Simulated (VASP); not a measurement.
# The defect V_Al1 in a supercell of Al5AgS8 (F-43m), part 2 of 7

Wanted: what the defect V_Al1 costs in Al5AgS8 (F-43m) and how the lattice relaxes round it. The start is a computed cell from the Materials Project.

VASP 6.6.1, plane waves and PAW; the level of theory is named at each step.

So far. Step 2 (The host at zero pressure): The run ended after 4 ionic steps, 0.086 eV below its first step, once forces and stress met EDIFFG = -0.03. The relaxed cell has a = 10.067 Å (conventional setting).

### 3. Screening in the host

Level of this step: PBEsol; plane waves and PAW (Al, Ag, S) (VASP).

Charged cells interact with their images through the host's screening, so the correction needs its dielectric constant.

Contents of INCAR:

```
SYSTEM = Al5AgS8
PREC = Accurate
ENCUT = 300
EDIFF = 1E-08
NELM = 120
ISMEAR = 0
SIGMA = 0.05
LREAL = .FALSE.
ALGO = Normal
GGA = PS
NBANDS = 51
LWAVE = .FALSE.
LCHARG = .FALSE.
KPAR = 4
LEPSILON = .TRUE.
IBRION = 8
NSW = 1
```

Contents of POSCAR:

```
Al5AgS8
1.0
    0.0000000000      5.0336726740      5.0336726740
    5.0336726740      0.0000000000      5.0336726740
    5.0336726740      5.0336726740      0.0000000000
Al Ag S
5 1 8
Direct
    0.1185261051      0.1185261051      0.1185261051
    0.1185261051      0.1185261051      0.6444216846
    0.1185261051      0.6444216846      0.1185261051
    0.6444216846      0.1185261051      0.1185261051
    0.5000000000      0.5000000000      0.5000000000
    0.7500000000      0.7500000000      0.7500000000
    0.8861298346      0.8861298346      0.8861298346
    0.8861298346      0.8861298346      0.3416104863
    0.8861298346      0.3416104863      0.8861298346
    0.3416104863      0.8861298346      0.8861298346
    0.3664006409      0.3664006409      0.3664006409
    0.3664006409      0.3664006409      0.9007980774
    0.3664006409      0.9007980774      0.3664006409
    0.9007980774      0.3664006409      0.3664006409
```

Contents of KPOINTS:

```
Automatic mesh
0
Gamma
4 4 4
0 0 0
```

The projector-augmented-wave data sets are Al, Ag and S (PBE family, release 64).

Command:

```
$ mpirun -np 4 vasp_std
```

What it wrote:

```text
[banner, memory and clock lines left out]
running    4 mpi-ranks, on    1 nodes
 distrk:  each k-point on    1 cores,    4 groups
 distr:  one band on    1 cores,    1 groups

 POSCAR found type information on POSCAR AlAgS
 POSCAR found :  3 types and      14 ions
 [... a notice as in an earlier step ...]

 LDA part: xc-table for (Slater+PW92), standard interpolation
 POSCAR, INCAR and KPOINTS ok, starting setup
 FFT: planning ... GRIDC
 FFT: planning ... GRID_SOFT
 FFT: planning ... GRID
 WAVECAR not read
 entering main loop
       N       E                     dE             d eps       ncg     rms          rms(c)
DAV:   1     0.251460372892E+03    0.25146E+03   -0.22697E+04   816   0.807E+02
DAV:   2    -0.526939374747E+02   -0.30415E+03   -0.29127E+03   974   0.183E+02
DAV:   3    -0.751383230951E+02   -0.22444E+02   -0.22233E+02  1000   0.523E+01
DAV:   4    -0.755961144273E+02   -0.45779E+00   -0.45676E+00  1056   0.849E+00
DAV:   5    -0.756049589544E+02   -0.88445E-02   -0.88394E-02   997   0.116E+00    0.188E+01
DAV:   6    -0.729673403815E+02    0.26376E+01   -0.88251E+00   898   0.188E+01    0.141E+01
DAV:   7    -0.727759908526E+02    0.19135E+00   -0.32672E+00   984   0.870E+00    0.711E+00
DAV:   8    -0.727543744096E+02    0.21616E-01   -0.18736E-01  1045   0.182E+00    0.223E+00
DAV:   9    -0.727444485070E+02    0.99259E-02   -0.25588E-02   960   0.871E-01    0.606E-01
DAV:  10    -0.727440083059E+02    0.44020E-03   -0.69317E-03   954   0.329E-01    0.257E-01
DAV:  11    -0.727441081943E+02   -0.99888E-04   -0.70631E-04   984   0.129E-01    0.807E-02
DAV:  12    -0.727441334894E+02   -0.25295E-04   -0.96259E-05  1072   0.498E-02    0.383E-02
DAV:  13    -0.727441438599E+02   -0.10370E-04   -0.36315E-05   952   0.277E-02    0.107E-02
DAV:  14    -0.727441449811E+02   -0.11212E-05   -0.48301E-06  1013   0.946E-03    0.761E-03
DAV:  15    -0.727441450468E+02   -0.65731E-07   -0.23082E-07   965   0.252E-03    0.179E-03
DAV:  16    -0.727441450835E+02   -0.36688E-07   -0.14863E-07  1077   0.175E-03    0.931E-04
DAV:  17    -0.727441450951E+02   -0.11572E-07   -0.41405E-08   840   0.716E-04    0.101E-03
DAV:  18    -0.727441450790E+02    0.16107E-07   -0.50427E-09   567   0.332E-04    0.378E-04
DAV:  19    -0.727441450742E+02    0.47589E-08   -0.76022E-09   559   0.312E-04
   1 F= -.72744145E+02 E0= -.72744145E+02  d E =-.588280E-11
 Linear response reoptimize wavefunctions to high precision
DAV:   1    -0.727441450733E+02    0.89267E-09   -0.13019E-09   543   0.148E-04
DAV:   2    -0.727441450732E+02    0.96406E-10   -0.15395E-10   519   0.455E-05
 Linear response G [H, r] |phi>, progress :
  Direction:   1
       N       E                     dE             d eps       ncg     rms
RMM:   1    -0.424270935529E+03   -0.42427E+03   -0.69487E+02  2120   0.885E+01
RMM:   2    -0.281401200635E+03    0.14287E+03   -0.51113E+01  1428   0.263E+01
RMM:   3    -0.281950829694E+03   -0.54963E+00   -0.12644E+00  1421   0.401E+00
RMM:   4    -0.281970271192E+03   -0.19441E-01   -0.54653E-02  1470   0.676E-01
RMM:   5    -0.281970430483E+03   -0.15929E-03   -0.89550E-03  1503   0.134E-01
RMM:   6    -0.281970460828E+03   -0.30345E-04   -0.64783E-03  1550   0.371E-02
RMM:   7    -0.281970337004E+03    0.12382E-03   -0.41905E-03  1646   0.183E-02
RMM:   8    -0.281970282535E+03    0.54469E-04   -0.48965E-03  1691   0.150E-02
RMM:   9    -0.281970211720E+03    0.70816E-04   -0.49199E-03  1714   0.145E-02
RMM:  10    -0.281970269298E+03   -0.57578E-04   -0.40780E-03  1637   0.145E-02
RMM:  11    -0.281970157454E+03    0.11184E-03   -0.45069E-03  1586   0.144E-02
 Linear response G [H, r] |phi>, progress :
  Direction:   2
       N       E                     dE             d eps       ncg     rms
RMM:   1    -0.427211385118E+03   -0.42721E+03   -0.71656E+02  2113   0.885E+01
RMM:   2    -0.284805153357E+03    0.14241E+03   -0.50227E+01  1425   0.263E+01
RMM:   3    -0.285372050659E+03   -0.56690E+00   -0.12365E+00  1422   0.397E+00
RMM:   4    -0.285390889607E+03   -0.18839E-01   -0.49193E-02  1470   0.671E-01
RMM:   5    -0.285390742992E+03    0.14662E-03   -0.14642E-03  1509   0.134E-01
RMM:   6    -0.285390266732E+03    0.47626E-03    0.60533E-03  1567   0.387E-02
RMM:   7    -0.285390298864E+03   -0.32132E-04    0.79834E-03  1658   0.205E-02
RMM:   8    -0.285390367864E+03   -0.69000E-04    0.64366E-03  1706   0.172E-02
RMM:   9    -0.285390253848E+03    0.11402E-03    0.80944E-03  1726   0.168E-02
RMM:  10    -0.285390410673E+03   -0.15682E-03    0.57237E-03  1648   0.167E-02
RMM:  11    -0.285390324892E+03    0.85781E-04    0.57155E-03  1621   0.167E-02
 Linear response G [H, r] |phi>, progress :
  Direction:   3
       N       E                     dE             d eps       ncg     rms
RMM:   1    -0.401290121084E+03   -0.40129E+03   -0.55381E+02  2140   0.875E+01
RMM:   2    -0.249831155016E+03    0.15146E+03   -0.49708E+01  1424   0.261E+01
RMM:   3    -0.250565947466E+03   -0.73479E+00   -0.11502E+00  1427   0.405E+00
RMM:   4    -0.250600082707E+03   -0.34135E-01   -0.36718E-02  1471   0.683E-01
RMM:   5    -0.250601722668E+03   -0.16400E-02   -0.37250E-03  1510   0.137E-01
RMM:   6    -0.250601845266E+03   -0.12260E-03   -0.20821E-03  1567   0.399E-02
RMM:   7    -0.250601871427E+03   -0.26161E-04   -0.32062E-03  1670   0.215E-02
RMM:   8    -0.250601677643E+03    0.19378E-03    0.30557E-03  1717   0.183E-02
RMM:   9    -0.250601777253E+03   -0.99610E-04    0.17340E-03  1732   0.179E-02
RMM:  10    -0.250601744794E+03    0.32459E-04    0.25814E-03  1677   0.178E-02
RMM:  11    -0.250601845283E+03   -0.10049E-03    0.92888E-04  1622   0.177E-02
 Linear response to external field (no local field effect), progress :
  Direction:   1
       N       E                     dE             d eps       ncg     rms          rms(c)
RMM:   1    -0.473240837117E+01   -0.47324E+01   -0.20635E+01  1577   0.551E+00
RMM:   2    -0.494844434699E+01   -0.21604E+00   -0.12149E-01  1400   0.104E+00
RMM:   3    -0.495146084289E+01   -0.30165E-02   -0.33831E-03  1439   0.135E-01
RMM:   4    -0.495159691478E+01   -0.13607E-03   -0.18135E-04  1462   0.262E-02
RMM:   5    -0.495160392135E+01   -0.70066E-05   -0.16519E-05  1476   0.551E-03
RMM:   6    -0.495160437543E+01   -0.45408E-06   -0.44858E-06  1482   0.200E-03
RMM:   7    -0.495160439128E+01   -0.15852E-07   -0.37594E-06  1494   0.140E-03
RMM:   8    -0.495160437825E+01    0.13033E-07   -0.44840E-06  1435   0.130E-03
RMM:   9    -0.495160437622E+01    0.20288E-08    0.94109E-07  1399   0.128E-03
RMM:  10    -0.495160437769E+01   -0.14707E-08   -0.45083E-06  1371   0.129E-03
 change of polarisation eV/A/(eV/A) component  1 :     9.903     2.284     0.935
[...]
RMM:  14    -0.437354518676E+01    0.51345E-06   -0.33178E-06  3515   0.109E-03    0.890E-06
 change of polarisation eV/A/(eV/A) component  3 :     0.899     0.889     8.300
 dielectric tensor                  component  3 :     0.638     0.631     6.888
 Linear response DOF=           5
 Linear response progress:
  Degree of freedom:   1/  5
       N       E                     dE             d eps       ncg     rms          rms(c)
RMM:   1    -0.122188636044E-01   -0.12219E-01   -0.42944E-03  6744   0.451E-01
RMM:   2    -0.823333555156E-02    0.39855E-02   -0.16214E-03  4163   0.142E-01    0.131E-01
RMM:   3    -0.805484828337E-02    0.17849E-03   -0.27156E-04  4367   0.422E-02    0.679E-02
RMM:   4    -0.799325689937E-02    0.61591E-04   -0.12654E-04  4397   0.293E-02    0.201E-02
RMM:   5    -0.797642269684E-02    0.16834E-04   -0.12222E-05  4407   0.974E-03    0.688E-03
RMM:   6    -0.797178198459E-02    0.46407E-05   -0.62607E-08  4464   0.348E-03    0.362E-03
RMM:   7    -0.797085723612E-02    0.92475E-06    0.49674E-07  4385   0.123E-03    0.731E-04
RMM:   8    -0.797073504127E-02    0.12219E-06    0.30589E-07  4459   0.508E-04    0.227E-04
RMM:   9    -0.797102529801E-02   -0.29026E-06    0.12000E-07  4505   0.192E-04    0.101E-04
RMM:  10    -0.797108572910E-02   -0.60431E-07    0.11253E-07  4771   0.849E-05    0.317E-05
RMM:  11    -0.797109551112E-02   -0.97820E-08    0.24161E-07  4960   0.602E-05    0.842E-06
RMM:  12    -0.797110422859E-02   -0.87175E-08    0.24746E-07  4990   0.520E-05    0.378E-06
RMM:  13    -0.797110433587E-02   -0.10728E-09    0.20314E-07  5160   0.502E-05    0.190E-06
RMM:  14    -0.797110625173E-02   -0.19159E-08    0.19904E-07  5179   0.497E-05    0.105E-06
RMM:  15    -0.797110684044E-02   -0.58871E-09    0.11093E-07  5062   0.493E-05    0.350E-07
RMM:  16    -0.797110634084E-02    0.49960E-09    0.13609E-07  5063   0.491E-05    0.220E-07
RMM:  17    -0.797110637307E-02   -0.32232E-10    0.90175E-08  5099   0.490E-05    0.158E-07
 first order change of Fermi-energy   0.69623E+01
 force on displaced ion       1 direction 1 :  -9.470  -0.745  -0.745
 Born effective charge ion    1 direction 1 :   3.059   0.323   0.323
 Linear response progress:
  Degree of freedom:   2/  5
       N       E                     dE             d eps       ncg     rms          rms(c)
RMM:   1    -0.113952443746E-01   -0.11395E-01   -0.59237E-03  5128   0.405E-01
RMM:   2    -0.782066152212E-02    0.35746E-02   -0.15313E-03  3043   0.131E-01    0.129E-01
RMM:   3    -0.761122762243E-02    0.20943E-03   -0.20326E-04  3255   0.370E-02    0.696E-02
RMM:   4    -0.749685020987E-02    0.11438E-03   -0.11758E-04  3227   0.301E-02    0.191E-02
RMM:   5    -0.745983169396E-02    0.37019E-04   -0.10672E-05  3242   0.108E-02    0.444E-03
RMM:   6    -0.745608106962E-02    0.37506E-05   -0.93342E-08  3289   0.239E-03    0.250E-03
RMM:   7    -0.745396823633E-02    0.21128E-05    0.34793E-07  3258   0.987E-04    0.646E-04
RMM:   8    -0.745378415530E-02    0.18408E-06   -0.14055E-08  3300   0.343E-04    0.194E-04
RMM:   9    -0.745378464579E-02   -0.49049E-09   -0.97433E-08  3412   0.134E-04    0.483E-05
 first order change of Fermi-energy   0.21590E-01
 force on displaced ion       5 direction 1 :  -9.355   0.000   0.000
 Born effective charge ion    5 direction 1 :   3.158   0.000   0.000
 Linear response progress:
  Degree of freedom:   3/  5
       N       E                     dE             d eps       ncg     rms          rms(c)
RMM:   1    -0.311667897912E+00   -0.31167E+00   -0.26298E-01  3080   0.200E+00
RMM:   2    -0.302655772007E+00    0.90121E-02   -0.50507E-03  2820   0.251E-01    0.191E-01
RMM:   3    -0.302629061735E+00    0.26710E-04   -0.21865E-04  3208   0.444E-02    0.117E-01
RMM:   4    -0.302747841868E+00   -0.11878E-03   -0.17824E-04  3199   0.415E-02    0.133E-02
RMM:   5    -0.302754481057E+00   -0.66392E-05   -0.60807E-06  3233   0.848E-03    0.404E-03
RMM:   6    -0.302752763984E+00    0.17171E-05   -0.85886E-07  3302   0.277E-03    0.723E-04
RMM:   7    -0.302748213607E+00    0.45504E-05   -0.23422E-07  3350   0.648E-04    0.365E-04
RMM:   8    -0.302746371142E+00    0.18425E-05   -0.15832E-08  3338   0.342E-04    0.156E-04
RMM:   9    -0.302745628333E+00    0.74281E-06   -0.13610E-08  3440   0.215E-04    0.220E-05
RMM:  10    -0.302745600110E+00    0.28223E-07   -0.13404E-09  3700   0.154E-04    0.128E-05
RMM:  11    -0.302745632167E+00   -0.32058E-07   -0.13109E-07  3889   0.146E-04    0.465E-06
RMM:  12    -0.302745648436E+00   -0.16269E-07   -0.59198E-08  3997   0.144E-04    0.180E-06
RMM:  13    -0.302745655202E+00   -0.67661E-08   -0.54875E-09  4041   0.143E-04    0.784E-07
 first order change of Fermi-energy   0.12878E-01
 force on displaced ion       6 direction 1 :  -6.620   0.000  -0.000
 Born effective charge ion    6 direction 1 :   0.445   0.000   0.000
 Linear response progress:
  Degree of freedom:   4/  5
       N       E                     dE             d eps       ncg     rms          rms(c)
RMM:   1    -0.120253793916E+00   -0.12025E+00    0.11002E-02  5795   0.121E+00
RMM:   2    -0.114935218066E+00    0.53186E-02   -0.44343E-03  3980   0.214E-01    0.167E-01
RMM:   3    -0.115096018946E+00   -0.16080E-03   -0.52554E-04  4264   0.605E-02    0.940E-02
RMM:   4    -0.115348283030E+00   -0.25226E-03   -0.22765E-04  4348   0.342E-02    0.250E-02
RMM:   5    -0.115326190631E+00    0.22092E-04   -0.11654E-05  4371   0.969E-03    0.113E-02
RMM:   6    -0.115331712068E+00   -0.55214E-05   -0.18686E-07  4461   0.276E-03    0.514E-03
RMM:   7    -0.115342002230E+00   -0.10290E-04   -0.83592E-07  4426   0.142E-03    0.979E-04
RMM:   8    -0.115339331528E+00    0.26707E-05    0.10761E-06  4462   0.604E-04    0.266E-04
RMM:   9    -0.115340264953E+00   -0.93342E-06   -0.19109E-07  4662   0.309E-04    0.877E-05
RMM:  10    -0.115340252325E+00    0.12628E-07    0.64749E-07  4862   0.215E-04    0.488E-05
RMM:  11    -0.115340266657E+00   -0.14332E-07   -0.35155E-08  5027   0.196E-04    0.187E-05
RMM:  12    -0.115340239735E+00    0.26923E-07   -0.54452E-08  5327   0.188E-04    0.469E-06
RMM:  13    -0.115340249531E+00   -0.97961E-08   -0.46665E-08  5387   0.186E-04    0.178E-06
 first order change of Fermi-energy  -0.25236E+00
 force on displaced ion       7 direction 1 : -11.234  -2.930  -2.930
 Born effective charge ion    7 direction 1 :  -1.801   0.076   0.076
 Linear response progress:
  Degree of freedom:   5/  5
       N       E                     dE             d eps       ncg     rms          rms(c)
RMM:   1    -0.117517819915E+00   -0.11752E+00    0.21451E-02  5619   0.118E+00
RMM:   2    -0.114193906473E+00    0.33239E-02   -0.33540E-03  3949   0.186E-01    0.121E-01
RMM:   3    -0.114341520823E+00   -0.14761E-03   -0.45078E-04  4279   0.515E-02    0.598E-02
RMM:   4    -0.114559095159E+00   -0.21757E-03   -0.13232E-04  4338   0.268E-02    0.194E-02
RMM:   5    -0.114570043126E+00   -0.10948E-04   -0.12276E-05  4366   0.952E-03    0.836E-03
RMM:   6    -0.114585665335E+00   -0.15622E-04   -0.59256E-07  4428   0.248E-03    0.388E-03
RMM:   7    -0.114583541733E+00    0.21236E-05   -0.48952E-07  4442   0.107E-03    0.603E-04
RMM:   8    -0.114585449321E+00   -0.19076E-05   -0.37210E-07  4569   0.369E-04    0.172E-04
RMM:   9    -0.114586444052E+00   -0.99473E-06   -0.20578E-07  4652   0.233E-04    0.593E-05
RMM:  10    -0.114586178425E+00    0.26563E-06   -0.47643E-09  4896   0.176E-04    0.162E-05
RMM:  11    -0.114586117128E+00    0.61297E-07   -0.42618E-07  5069   0.159E-04    0.824E-06
RMM:  12    -0.114586120297E+00   -0.31687E-08   -0.20557E-07  5183   0.156E-04    0.313E-06
RMM:  13    -0.114586126603E+00   -0.63067E-08   -0.30151E-07  5308   0.155E-04    0.955E-07
RMM:  14    -0.114586130418E+00   -0.38143E-08   -0.23303E-07  5223   0.154E-04    0.530E-07
RMM:  15    -0.114586127715E+00    0.27031E-08   -0.75641E-08  5251   0.154E-04    0.423E-07
 first order change of Fermi-energy  -0.42880E+00
 force on displaced ion      11 direction 1 :  -7.274  -1.326  -1.326
 Born effective charge ion   11 direction 1 :  -2.179  -0.400  -0.400
 Born effective charges drift removed
 Linear response finished
```

Elapsed: 33 min, on 4 MPI ranks of AMD EPYC 7R43, shared host; peak memory 2.2 GiB; 2.2 h of CPU time.

[end of part 2 of 7]

[Lines on the potential files, build, host, timing and source positions are cut from VASP's logs without a mark.]

[Logs are printed without paths, hosts, clocks, repeated set-up lines and the standing remarks that a program may print on its own settings, such as how far it seeks lower states.]

[Hosts, paths, dates, database ids (printed as entryN), source tags and the programs' standing remarks are cut or masked in the printed files.]

[In band tables of VASP the shares of atoms and orbitals are scaled to a sum of 1 inside the atoms' spheres.]

[Runs that stopped without an error message from VASP are left out.]
